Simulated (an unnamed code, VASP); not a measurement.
# TiCl2 (2H-TiCl2 monolayer) in two plane-wave programs

Aim: how closely do two programs agree when they are given the same cell, functional and k mesh? Of the first pair: The structure shown is the start of the unnamed-code relaxation below; VASP solves that cell, so the two are compared at the walk's first step.

Method: plane waves, with VASP 6.6.1 beside it; PBE with D3(BJ), in the unnamed code.

## Step 1: The starting structure

The cell holds 3 atoms: 2 Cl and 1 Ti. Cell: a = 3.377 Å, b = 3.377 Å, c = 30.437 Å, α = 90.0°, β = 90.0°, γ = 120.0°. Vacuum lies along c. The height across the vacuum is the one that the program set for its solve, not the one typed.

## Step 2: unnamed code: relaxation, PBE with D3(BJ)

The unnamed code runs on its default PAW (the set named soft_2) files.

The two programs are compared at the cell with which this relaxation starts, whose forces are those of its first step.

Contents of input.yaml:

```yaml
crystal:
  lattice:
    - [3.37656, 0.0, 0.0]
    - [-1.68828, 2.9241867374, 0.0]
    - [0.0, 0.0, 21.3185624531]
  atoms:
    - { symbol: Cl, position: [0.3333333333, 0.6666666667, 0.4221673023] }
    - { symbol: Ti, position: [0.0, 0.0, 0.5] }
    - { symbol: Cl, position: [0.3333333333, 0.6666666667, 0.5778326977] }
  periodic: [true, true, false]
kpoints:
  mp_grid: { grid: [12, 12, 1] }
hamiltonian:
  xc: pbe
  dispersion: d3bj
scf:
  occupations: { method: fermi_dirac, width: 0.05 }
  convergence: { dr2_threshold: 1.0e-09 }
relax:
  f_tol: 0.004
  max_steps: 90
  cell: {}
output:
  write_potential: true
  write_density: true
  volumetric_format: npy
```

On the command line:

```
$ dft run input.yaml --threads 2 --pin off --max-ram 3072MiB --backend cpu --events-out ev --progress --plain --runs-dir out
```

Numbers of over 12 decimals in the logs are rounded to 6 here.

Output:

```text
Warning: crystal.periodic: the lattice vector that does not repeat stood 0.000° off the slab's normal, 21.319 Å along it as the deck builds it. The run solves the slab on a vector along the normal, 30.437 Å long, with every atom where it was (on the deck's vector they left 18.00 Å outside them, and the widest stretch free of ions among them is 1.66 Å). A fractional position that the run reports is one of the run's ce [...]
Warning: relax.cell: scf.convergence.dr2_threshold = 1e-9 eV is looser than the 1.69124510111e-10 eV advised for a relaxation that steers and ends on the stress (1e-10 eV for each atom of the cell: 3, times the square of relax.cell.stress_2d_tol = 0.05 N/m over 13.3 Å (the atoms' height at the walk's start and 5 Å past either face), 3.754e-2 GPa, over a crystal's default 0.05). What an SCF threshold leaves in a stress goes as its square root, and in the free energy as the threshold itself, and one threshold admits the most on a small cell: [figures from the program's tests cut] Set scf.convergence.dr2_threshold to 1.69124510111e-10 eV or tighter. [rest of the remark cut]
crystal.periodic: the lattice vector that does not repeat stood 0.000° off the slab's normal, 21.319 Å along it as the deck builds it. The run solves the slab on a vector along the normal, 30.437 Å long, with every atom where it was (on the deck's vector they left 18.00 Å outside them, and the widest stretch free of ions among them is 1.66 Å). A fractional position that the run reports is one of the run's cell, which [...]
Engine: dft, aarch64-unknown-linux-gnu
Pseudopotentials: kind: paw
Pseudopotential: Cl, paw, valence charge 7, recommended cutoff 420 eV (normal), Cl.paw
Pseudopotential: Ti, paw, valence charge 12, recommended cutoff 420 eV (normal), Ti.paw
Functional definition: PBE
  parameter kappa = 0.804
  parameter beta = 0.066725
  exchange = pbe_x(kappa = kappa, mu = beta*pi^2/3)
  correlation = pbe_c(beta = beta)
Crystal: 3 atoms, lattice volume = 300.527 Å³
Basis set: ecut = 420 eV, 5897 PW (Γ), exchange–correlation on 48×48×432 points (8 copies of the dense FFT grid, shifted against one another)
Bands: 17, of which v1, the nominal top of the filled ones, is band 13 counted from 1 (12 counted from 0)
Symmetry: 12 space group operations
Space group: P-6m2 (ITA 187), of the structure as read, at distance tolerance 6.7e-5 Å
k-points: 19 of 144 (time reversal used)
[...]
SCF iter   7: F=—  HF=-4663.978144 eV  |F-HF|=—  |Δ(HF+E_count)|=   2.83e-6  Δρ=4.59e-6  dr2=3.30e-8  ethr=1.26e-9  ⟨swp⟩=2.9  Hψ=651  notcnv=0
SCF iter   8: F=—  HF=-4663.978144 eV  |F-HF|=—  |Δ(HF+E_count)|=   1.49e-8  Δρ=8.02e-7  dr2=2.06e-9  ethr=1.27e-10  ⟨swp⟩=3.4  Hψ=611  notcnv=0
SCF iter   9: F=-4663.978144 eV  HF=-4663.978144 eV  |F-HF|=2.64e-11  |Δ(HF+E_count)|=  3.27e-11  Δρ=1.23e-7  dr2=8.63e-11  ethr=3.85e-12  ⟨swp⟩=11.2  Hψ=2434  notcnv=0
SCF 3 converged in 9 iterations: F = -4663.978144 eV  dr2 = 8.63e-11
relax step   3: F+E_penalty+E_count = -4663.97814374 eV  Δ(F+E_penalty+E_count) = -1.972e-2 eV  max|allowed force component| = 3.155e-3 eV/Å  Δτ_max = 0.0325 Å  P = +0.305 N/m  Ω = 274.931 Å³  energy of the carried Pulay correction = +2.062e-4 eV  fix = [c, alpha, beta]  reactions: c +0.000 N/m  (9 SCF iters, accepted)
[...]
relax step   4: F+E_penalty+E_count = -4663.97859281 eV  Δ(F+E_penalty+E_count) = -4.491e-4 eV  max|allowed force component| = 6.005e-3 eV/Å  Δτ_max = 0.0019 Å  P = -0.034 N/m  Ω = 276.585 Å³  energy of the carried Pulay correction = +1.923e-4 eV  fix = [c, alpha, beta]  reactions: c +0.000 N/m  (8 SCF iters, accepted)
[...]
relax step   5: F+E_penalty+E_count = -4663.97860025 eV  Δ(F+E_penalty+E_count) = -7.434e-6 eV  max|allowed force component| = 7.432e-4 eV/Å  Δτ_max = 0.0003 Å  P = -0.003 N/m  Ω = 276.468 Å³  energy of the carried Pulay correction = +1.933e-4 eV  fix = [c, alpha, beta]  reactions: c +0.000 N/m  (6 SCF iters, accepted)
[...]
relax step   6: F+E_penalty+E_count = -4663.97830139 eV  Δ(F+E_penalty+E_count) = +2.989e-4 eV  max|allowed force component| = 5.365e-4 eV/Å  Δτ_max = 0.0000 Å  P = +0.002 N/m  Ω = 276.468 Å³  fix = [c, alpha, beta]  reactions: c +0.000 N/m  stress off target by 2.13e-3 N/m on what of the cell is left free  SCF on the basis re-selected at this cell (its energy is not comparable with the rows above)  (5 SCF iters)
basis re-selected at this cell: Δ(F+E_penalty+E_count) = +2.989e-4 eV, ΔP = +0.005 N/m vs the last step (what re-selecting the basis moved, of the pressure what is left beyond the Pulay correction that the steps carried, after the strain that the cell walked since its last selection, with what the two solves' SCF thresholds leave and, on support functions, any second-order correction that the steps lacked; it is no m [...]
SCF converged after 5 iterations
Free energy (F): -4663.978301 eV
Harris-Foulkes:  -4663.978301 eV  (|F-HF|=4.78e-10)
Internal energy: -4663.978292 eV  (E = F + TS)
E sigma→0 (E₀):  -4663.978297 eV
Entropy (-TS):   -0.000010 eV (-0.003 meV/atom)
Fermi energy:    -3.797844 eV
--- Per-component energies (eV) ---
  E_band       = -561.828679
  E_kinetic    = 597.482196
  E_local      = -42783.430253  (includes V_loc(G=0)·N_el)
  E_nonlocal   = 65.776595
  E_hartree    = 21045.403195
  E_xc         = -312.843412
  E_vxc        = -367.662112  (∫ρ·V_xc dr)
  E_paw        = -2366.413142  (= ΣΔE_a)
  E_vpaw       = -164.803311  (= ΣTr[D̂ρ^β])
  E_aug_tail   = 0.000296  (compensation charges beyond the density's cutoff)
  E_ewald      = 19090.791694
  E_disp       = -0.745461  (pairwise vdW)
  E_smearing   = -0.000010  (= −TS)
  E_closure    = -0.000000  (closes the sum)
  Σ components = -4663.978301   (vs F -4663.978301, Δ=0.00e0)
--- Forces (eV/Å), atoms counted from 1 ---
  atom   1  Cl     0.00000000    -0.00000000     0.00053653
  atom   2  Ti     0.00000000     0.00000000     0.00000000
  atom   3  Cl    -0.00000000    -0.00000000    -0.00053653
  max |Σ_I F_I| component: 4.63e-18 eV/Å
--- 2D stress c σ (N/m, compression-positive) ---
        0.002129       0.000000       0.000000
       -0.000000       0.002129       0.000000
        0.000000       0.000000       0.000000
  P = ½ c Tr σ = 0.0021 N/m
--- Band table (eV; the first three rows and the last of 19) ---
  k-point 0: bands = [... 9 lower, -8.2629, -7.8812, -7.8812, -4.4679, -3.1760, -3.1760, -2.8814, -2.8814]
  k-point 1: bands = [... 9 lower, -8.2714, -8.0992, -7.9782, -4.4886, -3.2250, -3.1529, -2.8907, -2.7924]
  k-point 2: bands = [... 9 lower, -8.5743, -8.2993, -8.2225, -4.6051, -3.2414, -3.0654, -2.8350, -2.5779]
  k-point 18: bands = [... 9 lower, -10.1566, -9.9280, -8.8468, -4.2081, -2.9171, -2.3930, -2.0785, -1.6350]
  the weakly bound empty levels are not read free of the cell's end (no_gap_told)
--- Relaxed structure (5 steps of the walk, 5 accepted, 1 SCFs on fresh bases) ---
  F+E_penalty+E_count = -4663.97830139 eV   max|allowed force component| = 5.365e-4 eV/Å   (the final SCF, on the basis selected at the relaxed cell)
  cell:  # Å, volume = 276.4685 Å³
    - [3.238588, 0.0, 0.0]
    - [-1.619294, 2.804699, 0.0]
    - [0.0, 0.0, 30.437125]
  atoms:
    - { symbol: Cl, position: [0.333333, 0.666667, 0.298101] }
    - { symbol: Ti, position: [0, -2.878355989888596e-17, 0.350207] }
    - { symbol: Cl, position: [0.333333, 0.666667, 0.402312] }
```

Run time: 58 s. Hardware: 2 threads of Arm Neoverse N1, shared host.

The column dr2 measures how far the density is from self-consistency, as an energy; F and HF (Harris–Foulkes) agree once it is small.

## Step 3: VASP: single point, PBE with D3(BJ), start cell, pair 1

The same cell, functional, mesh and smearing now go to VASP, with its own data sets.

Lines of VASP's logs that name or quote its potential files are left out.

Contents of INCAR:

```
SYSTEM = TiCl2
PREC = Accurate
ENCUT = 400
EDIFF = 1E-06
NELM = 120
ISMEAR = -1
SIGMA = 0.05
LREAL = .FALSE.
ALGO = Normal
GGA = PE
IVDW = 12
NBANDS = 19
LASPH = .TRUE.
LORBIT = 11
LWAVE = .FALSE.
LCHARG = .FALSE.
ISIF = 2
LDIPOL = .TRUE.
IDIPOL = 3
DIPOL = 0.5 0.5 0.35
LVHAR = .TRUE.
GGA_COMPAT = .FALSE.
EFERMI = MIDGAP
NELMDL = -8
```

Contents of POSCAR:

```
TiCl2
1.0
    3.3765600000      0.0000000000      0.0000000000
   -1.6882800000      2.9241870000      0.0000000000
    0.0000000000      0.0000000000     30.4371250000
Cl Ti
2 1
Direct
    0.3333333333      0.6666666667      0.2956915280
    0.3333333333      0.6666666667      0.4047216023
    0.0000000000      0.0000000000      0.3502065652
```

Contents of KPOINTS:

```
Automatic mesh
0
Gamma
12 12 1
0 0 0
```

PAW data sets: Cl and Ti_sv (PBE family, release 64).

On the command line:

```
$ mpirun -np 1 vasp_std
```

Output:

```text
[banner, memory and clock lines left out]
running    1 mpi-ranks, on    1 nodes
 distrk:  each k-point on    1 cores,    1 groups
 distr:  one band on    1 cores,    1 groups

 POSCAR found type information on POSCAR ClTi
 POSCAR found :  2 types and       3 ions
 LDA part: xc-table for (Slater+PW92), standard interpolation
 POSCAR, INCAR and KPOINTS ok, starting setup
 FFT: planning ... GRIDC
 FFT: planning ... GRID_SOFT
 FFT: planning ... GRID
 WAVECAR not read
 entering main loop
       N       E                     dE             d eps       ncg     rms          rms(c)
DAV:   1     0.200173602139E+03    0.20017E+03   -0.10360E+04   874   0.860E+02
DAV:   2     0.141624944083E+02   -0.18601E+03   -0.18283E+03   997   0.241E+02
DAV:   3    -0.162361180947E+02   -0.30399E+02   -0.30263E+02  1165   0.932E+01
DAV:   4    -0.175035693911E+02   -0.12675E+01   -0.12586E+01  1017   0.186E+01
DAV:   5    -0.175985535550E+02   -0.94984E-01   -0.94908E-01  1126   0.380E+00
DAV:   6    -0.175992874530E+02   -0.73390E-03   -0.73377E-03  1009   0.448E-01
DAV:   7    -0.175993086388E+02   -0.21186E-04   -0.21185E-04  1142   0.660E-02
DAV:   8    -0.175993087982E+02   -0.15949E-06   -0.15947E-06  1020   0.582E-03    0.102E+01
DAV:   9    -0.160427960851E+02    0.15565E+01   -0.92358E+00   903   0.276E+01    0.436E+00
DAV:  10    -0.159423001916E+02    0.10050E+00   -0.12088E+00   829   0.102E+01    0.252E+00
DAV:  11    -0.159299516620E+02    0.12349E-01   -0.22989E-01   884   0.386E+00    0.563E-01
DAV:  12    -0.159257218835E+02    0.42298E-02   -0.20360E-02   849   0.145E+00    0.395E-01
DAV:  13    -0.159250702881E+02    0.65160E-03   -0.24303E-03   961   0.363E-01    0.215E-01
DAV:  14    -0.159246345188E+02    0.43577E-03   -0.15590E-03  1043   0.335E-01    0.479E-02
[...]
DAV:  19    -0.159249328803E+02   -0.13072E-03   -0.71482E-06   889   0.142E-02    0.692E-03
DAV:  20    -0.159249726796E+02   -0.39799E-04   -0.20785E-06   818   0.526E-03    0.914E-03
DAV:  21    -0.159250009851E+02   -0.28306E-04   -0.71233E-07   717   0.341E-03    0.807E-04
DAV:  22    -0.159250193031E+02   -0.18318E-04   -0.80710E-07   745   0.368E-03    0.812E-04
DAV:  23    -0.159250260717E+02   -0.67686E-05   -0.16216E-07   617   0.160E-03    0.477E-04
DAV:  24    -0.159250305129E+02   -0.44412E-05   -0.17497E-07   646   0.128E-03    0.456E-04
DAV:  25    -0.159250330394E+02   -0.25265E-05   -0.90894E-08   593   0.947E-04    0.330E-04
DAV:  26    -0.159250339916E+02   -0.95228E-06   -0.21845E-08   508   0.610E-04
   1 F= -.16597036E+02 E0= -.16597011E+02  d E =-.497023E-04
```

(Part 1 of 2 ends here.)

[Lines on the potential files, build, host, timing and source positions are cut from VASP's logs without a mark.]

[Logs are printed without paths, hosts, clocks, repeated set-up lines and the standing remarks that a program may print on its own settings, such as how far it seeks lower states.]

[Hosts, paths, dates, database ids (printed as entryN), source tags and the programs' standing remarks are cut or masked in the printed files.]

[VASP runs that did not converge can be left out without a line of their own.]
